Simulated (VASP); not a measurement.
Calculation: r2SCAN meta-GGA, VASP's PBE PAW potentials (set 64) (plane waves; VASP).

Input for VASP

### POSCAR
```
As
1
    5.0779405518    -1.7963121362     0.4819280416
    5.0779405518     1.7963121362     0.4819280416
    4.1603498158    -0.0000000000     3.4548456206
As
2
Direct
  0.2123195852   0.2123195852   0.2123195852
  0.7876804148   0.7876804148   0.7876804148
```

### KPOINTS
```
Automatic mesh
0
Gamma
8 8 8
0 0 0
```

INCAR:
```
SYSTEM = As
PREC = Accurate; ENCUT = 400; LREAL = .FALSE.
LASPH = .TRUE.
EDIFF = 1E-8; NELM = 100; ALGO = Normal
LMAXMIX = 4; LMIXTAU = .TRUE.
ISMEAR = 0; SIGMA = 0.05
METAGGA = R2SCAN
IBRION = 1; NSW = 30; ISIF = 2
EDIFFG = -0.001
LWAVE = .FALSE.; LCHARG = .FALSE.
```

POTCAR, in this order: As (PBE.64 set). Program: vasp_std.

Output

File OUTCAR:
```
 ion  position               nearest neighbor table
   1  0.212  0.212  0.212-   2 2.48   2 2.48   2 2.48
   2  0.788  0.788  0.788-   1 2.48   1 2.48   1 2.48
  LATTYP: Found a trigonal (rhomboedric) cell.
 ALAT       =     5.4078158415
 COS(alpha) =     0.7793266769
 Subroutine PRICEL returns:
 Original cell was already a primitive cell.
 Subroutine GETGRP returns: Found 12 space group operations
The static configuration has the point symmetry D_3d.
The dynamic configuration has the point symmetry D_3d.
 Subroutine INISYM returns: Found 12 space group operations
 Subroutine IBZKPT returns following result:
 Found     65 irreducible k-points:

 Following reciprocal coordinates:
            Coordinates               Weight
  0.000000  0.000000  0.000000      1.000000
  0.125000  0.000000  0.000000      6.000000
  0.250000  0.000000  0.000000      6.000000
  0.375000 -0.000000  0.000000      6.000000
  0.500000  0.000000  0.000000      3.000000
  0.125000  0.125000  0.000000      6.000000
  0.250000  0.125000  0.000000     12.000000
  0.375000  0.125000  0.000000     12.000000
  0.500000  0.125000  0.000000     12.000000
 -0.375000  0.125000  0.000000     12.000000
 -0.250000  0.125000  0.000000     12.000000
 -0.125000  0.125000  0.000000      6.000000
  0.250000  0.250000  0.000000      6.000000
  0.375000  0.250000  0.000000     12.000000
  0.500000  0.250000  0.000000     12.000000
 -0.375000  0.250000  0.000000     12.000000
 -0.250000  0.250000  0.000000      6.000000
  0.375000  0.375000  0.000000      6.000000
  0.500000  0.375000  0.000000     12.000000
 -0.375000  0.375000  0.000000      6.000000
  0.500000  0.500000  0.000000      3.000000
  0.125000  0.125000  0.125000      2.000000
  0.250000  0.125000  0.125000      6.000000
...
```

**OSZICAR**
```
       N       E                     dE             d eps       ncg     rms          rms(c)
DAV:   1     0.963678604414E+01    0.96368E+01   -0.37480E+03  1170   0.755E+02
DAV:   2    -0.294500696718E+02   -0.39087E+02   -0.37867E+02  1711   0.116E+02
DAV:   3    -0.310069844156E+02   -0.15569E+01   -0.15541E+01  1482   0.285E+01
DAV:   4    -0.310165434868E+02   -0.95591E-02   -0.95548E-02  1453   0.234E+00
DAV:   5    -0.310165818345E+02   -0.38348E-04   -0.38347E-04  1337   0.142E-01    0.361E+00
DAV:   6    -0.294115982552E+02    0.16050E+01   -0.24703E-01  1193   0.447E+00    0.238E+00
DAV:   7    -0.289587351360E+02    0.45286E+00   -0.36595E-01  1187   0.472E+00    0.442E-01
DAV:   8    -0.293106206241E+02   -0.35189E+00   -0.10456E-01  1175   0.275E+00    0.222E-01
DAV:   9    -0.292979308903E+02    0.12690E-01   -0.14180E-01  1195   0.288E+00    0.104E-01
DAV:  10    -0.293815647027E+02   -0.83634E-01   -0.35139E-02  1177   0.174E+00    0.114E-01
DAV:  11    -0.293962594957E+02   -0.14695E-01   -0.15808E-03  1223   0.390E-01    0.715E-02
DAV:  12    -0.294129395336E+02   -0.16680E-01   -0.76566E-03  1180   0.804E-01    0.248E-02
DAV:  13    -0.294132519133E+02   -0.31238E-03   -0.35279E-04  1237   0.206E-01    0.163E-02
DAV:  14    -0.294132502989E+02    0.16143E-05   -0.41487E-06  1380   0.174E-02    0.171E-02
DAV:  15    -0.294132752556E+02   -0.24957E-04   -0.16748E-05  1228   0.425E-02    0.158E-02
DAV:  16    -0.294132523813E+02    0.22874E-04   -0.24593E-05  1187   0.423E-02    0.152E-02
DAV:  17    -0.294132870033E+02   -0.34622E-04   -0.20780E-05  1170   0.572E-02    0.135E-02
DAV:  18    -0.294132903171E+02   -0.33138E-05   -0.10709E-06  1226   0.116E-02    0.142E-02
DAV:  19    -0.294132896480E+02    0.66915E-06   -0.20360E-07  1182   0.548E-03    0.127E-02
DAV:  20    -0.294132917880E+02   -0.21400E-05   -0.21053E-06  1190   0.158E-02    0.114E-02
DAV:  21    -0.294132917882E+02   -0.28876E-09   -0.37492E-08  1289   0.190E-03
   1 F= -.29413292E+02 E0= -.29413292E+02  d E =-.294133E+02
       N       E                     dE             d eps       ncg     rms          rms(c)
DAV:   1    -0.294132930049E+02   -0.12169E-05   -0.76123E-05  1241   0.582E-02    0.638E-03
DAV:   2    -0.294132933650E+02   -0.36005E-06   -0.31403E-06  1499   0.134E-02    0.446E-03
DAV:   3    -0.294132934800E+02   -0.11503E-06   -0.19898E-07  1273   0.395E-03    0.126E-03
DAV:   4    -0.294132935174E+02   -0.37448E-07   -0.55704E-08  1308   0.266E-03    0.191E-04
DAV:   5    -0.294132935092E+02    0.82136E-08   -0.48586E-08  1170   0.281E-03
   2 F= -.29413294E+02 E0= -.29413294E+02  d E =-.172097E-05
       N       E                     dE             d eps       ncg     rms          rms(c)
DAV:   1    -0.294132935562E+02   -0.38812E-07   -0.20487E-06  1225   0.958E-03    0.577E-04
DAV:   2    -0.294132935266E+02    0.29683E-07   -0.74819E-08  1397   0.212E-03    0.197E-04
DAV:   3    -0.294132934942E+02    0.32366E-07   -0.58797E-09   725   0.834E-04    0.100E-04
DAV:   4    -0.294132934729E+02    0.21281E-07   -0.26777E-09   616   0.543E-04    0.270E-05
DAV:   5    -0.294132934746E+02   -0.17163E-08   -0.13106E-09   590   0.380E-04
   3 F= -.29413293E+02 E0= -.29413293E+02  d E =0.345877E-07
```

File OUTCAR:
```
------------------------ aborting loop because EDIFF is reached ----------------------------------------
  FORCE on cell =-STRESS in cart. coord.  units (eV):
  Direction    XX          YY          ZZ          XY          YZ          ZX
  --------------------------------------------------------------------------------------
  Total        0.0214485      0.0032454      0.0049795     -0.0000000      0.0000000      0.0056184
  in kB        0.6155834      0.0931446      0.1429146     -0.0000000      0.0000000      0.1612506
  external PRESSURE =       0.2838809 kB  Pullay stress =       0.0000000 kB
  volume of cell :       55.82
      direct lattice vectors                 reciprocal lattice vectors
     5.077940552 -1.796312136  0.481928042     0.111170418 -0.278348061 -0.133872213
     5.077940552  1.796312136  0.481928042     0.111170418  0.278348061 -0.133872213
     4.160349816  0.000000000  3.454845621    -0.031015071  0.000000000  0.326797105
 POSITION                                       TOTAL-FORCE (eV/Angst)
 -----------------------------------------------------------------------------------
      3.03940      0.00000      0.93811        -0.000163      0.000000     -0.000050
     11.27683      0.00000      3.48059         0.000163      0.000000      0.000050
 -----------------------------------------------------------------------------------
    total drift:                               -0.000000     -0.000000     -0.000000
  FREE ENERGIE OF THE ION-ELECTRON SYSTEM (eV)
  ---------------------------------------------------
  free  energy   TOTEN  =       -29.4132934746 eV

  energy  without entropy=      -29.4132934746  energy(sigma->0) =      -29.41329347

 reached required accuracy - stopping structural energy minimisation
```
(Selected blocks of OUTCAR.)

File CONTCAR:
```
As
   1.00000000000000
     5.0779405518000003   -1.7963121362000001    0.4819280416000000
     5.0779405518000003    1.7963121362000001    0.4819280416000000
     4.1603498158000001    0.0000000000000000    3.4548456206000000
  As
     2
Direct
     0.2123045123405446    0.2123045123405446    0.2123045123405446
     0.7876954876594555    0.7876954876594555    0.7876954876594555
```

The compound is As with the symmetry of the a7 structure, but in a cell stretched far along the trigonal axis (hexagonal a = 3.59 Å, c = 14.98 Å). Its layers lie much further apart than in real grey arsenic, so the energy and geometry aren't those of the bulk material. This run relaxes the ions in a fixed cell. Symmetry was kept, so distortions that lower it aren't found. The start is the result of an earlier pass.
